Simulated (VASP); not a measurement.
Here is the system:

```xyz
8
Lattice="-2.5273 2.5273 4.9409 2.5273 -2.5273 4.9409 2.5273 2.5273 -4.9409" Properties=species:S:1:pos:R:3 pbc="T T T"
Zn     0.0000     0.0000     0.0000
Zn     0.0000     2.5273     2.4704
Si     0.0000     0.0000     4.9409
Si     2.5273     0.0000     2.4704
P      1.2145     1.2637     6.1761
P      1.2637    -1.2145     3.7056
P      1.3128     1.2637     1.2352
P      1.2637     3.7418    -1.2352
```

Level of theory: LDA (Ceperley-Alder, Perdew-Zunger), VASP's LDA PAW potentials (set 64) (plane waves; VASP). Settings: 500 eV cut-off, 6×6×6 Γ-centred mesh, Gaussian smearing of 0.050 eV, potentials Zn Si P.

Energy and stress use the plane-wave basis of the starting cell.

**Question.** The ions, cell shape and volume at an external pressure of 30.0 GPa are relaxed. Predict the relaxed structure.

**Answer.** 
```xyz
8
Lattice="-2.4850 2.4850 4.8575 2.4850 -2.4850 4.8575 2.4850 2.4850 -4.8575" Properties=species:S:1:pos:R:3 pbc="T T T"
Zn     0.0000     0.0000     0.0000
Zn     0.0000     2.4850     2.4287
Si     0.0000     0.0000     4.8575
Si     2.4850     0.0000     2.4287
P      1.1990     1.2425     6.0718
P      1.2425    -1.1990     3.6431
P      1.2860     1.2425     1.2144
P      1.2425     3.6840    -1.2144
```
Space group I-42d (122), at a tolerance of 0.03 Å.

**Question.** How do energy and volume change from the first to the last step?

**Answer.** The energy (σ→0) changes by +121.0 meV/atom and the volume by -5.0 %, in 5 ionic steps.

```json
[
 {"step": "1", "E(σ→0) (eV)": "-41.2855", "max force (eV/Å)": "0.002", "pressure (GPa)": "20.01", "volume (Å³)": "126.24"},
 {"step": "2", "E(σ→0) (eV)": "-37.5050", "max force (eV/Å)": "0.367", "pressure (GPa)": "54.48", "volume (Å³)": "109.10"},
 {"step": "3", "E(σ→0) (eV)": "-40.3570", "max force (eV/Å)": "0.112", "pressure (GPa)": "29.64", "volume (Å³)": "120.20"},
 {"step": "4", "E(σ→0) (eV)": "-40.3225", "max force (eV/Å)": "0.115", "pressure (GPa)": "30.00", "volume (Å³)": "120.02"},
 {"step": "5", "E(σ→0) (eV)": "-40.3175", "max force (eV/Å)": "0.012", "pressure (GPa)": "30.01", "volume (Å³)": "119.98"}
]
```

The compound is ZnSiP2 in the chalcopyrite structure. This run relaxes it under an external pressure of 30 GPa. Symmetry was kept, so distortions that lower it aren't found.
